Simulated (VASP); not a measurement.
Set up this calculation in VASP 6.6.1, as the native input.

* Task: relaxation of cell and atoms
* Functional: PBE
* Potentials or basis: VASP PAW PBE potentials, release 64 (Ca_sv, Be_sv, B, C)
* Cutoff: 900 eV
* k mesh: 7 × 7 × 4
* Occupations: fermi-dirac, width 0.05 eV
* Spin: no spin polarisation
* Further INCAR settings: ALGO = Fast; EDIFF = 1e-07; IBRION = 2; EDIFFG = -0.01; NSW = 60; ISIF = 3

The structure of CaBeBC lies in POSCAR:

```
CaBeBC
1.0
    3.3087300000      0.0000000000      0.0000000000
   -1.6543600000      2.8654400000      0.0000000000
    0.0000000000      0.0000000000      5.1304400000
Ca Be B C
1 1 1 1
Direct
    0.3333300000      0.6666700000      0.5285500000
    0.0000000000      0.0000000000      0.9787300000
    0.6666700000      0.3333300000      0.1480200000
    0.6666700000      0.3333300000      0.8683300000
```

The cell was built by a generator and needn't be a form met in nature.

These files were run (other wordings do the same):

INCAR

```
SYSTEM = CaBeBC
ALGO = Fast ; EDIFF = 1E-7
EDIFFG = -0.01 ; ENCUT = 900
GGA = PE ; IBRION = 2
ISIF = 3 ; ISMEAR = -1
LASPH = .TRUE. ; LCHARG = .FALSE.
LREAL = .FALSE. ; LWAVE = .FALSE.
NELM = 100 ; NSW = 60
PREC = Accurate ; SIGMA = 0.05
```

KPOINTS

```
k-points
0
G
  7 7 4
  0 0 0
```

Potentials or basis: VASP PAW PBE potentials, release 64 (Ca_sv, Be_sv, B, C).

The run is started by

```sh
$ cat potpaw_PBE.64/Ca_sv/POTCAR potpaw_PBE.64/Be_sv/POTCAR potpaw_PBE.64/B/POTCAR potpaw_PBE.64/C/POTCAR > POTCAR
$ mpirun -np 1 vasp_std > vasp.out
```

It gave:

```
Relaxed volume                         : 12.22 Å³/atom
Relaxed cell                           : a = 3.315 Å, b = 3.315 Å, c = 5.136 Å, α = 90.00°, β = 90.00°, γ = 120.00°
Space group after relaxing (to 0.05 Å) : P3m1 (No. 156)
Energy gained by relaxing              : 0.1 meV/atom
Ionic steps                            : 4
Pressure after relaxing                : -0.1 GPa
Largest force after relaxing           : 0.006 eV/Å
Band gap on the k mesh                 : none (metal or under the smearing width)
```

It took 7.2 min on 1 thread of AMD EPYC 9R45 (Zen 5), with other jobs on the host, peak memory 0.29 GiB.
